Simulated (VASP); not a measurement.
Given:

```
CELL_PARAMETERS angstrom
      3.80047     0.00000     0.00000
     -1.90023     3.29130     0.00000
      0.00000     0.00000     7.07909
ATOMIC_POSITIONS crystal
  Si 0.00000 0.00000 0.00000
  Te 0.33333 0.66667 0.77341
  Te 0.66667 0.33333 0.22659
```

Calculation: PBE GGA, VASP's PBE PAW potentials (set 64) (plane waves; VASP). Settings: 520 eV cut-off, 8×8×4 Γ-centred mesh, first-order Methfessel-Paxton smearing of 0.10 eV, potentials Si Te_GW.

Problem. Which forces act on the atoms, in eV/Å?

Solution. 
```csv
atom,Fx,Fy,Fz
Si1,0.000,0.000,0.000
Te2,0.000,0.000,-0.234
Te3,0.000,0.000,0.234
```

Problem. Give the stress tensor in GPa (positive for a compressed cell).

Solution. 
```
-0.01   0.00   0.00
 0.00  -0.01   0.00
 0.00   0.00   1.68
```
The pressure is its mean diagonal, 0.56 GPa.

The structure comes from a computed database's SiTe2 entry (P-3m1); how it stands against other phases isn't given here. The cell was not relaxed at this level. The run is one of a series of settings (ENCUT = 520, POTCAR Si Te_GW (PBE.64 set) against the base run), some of them coarse on purpose.
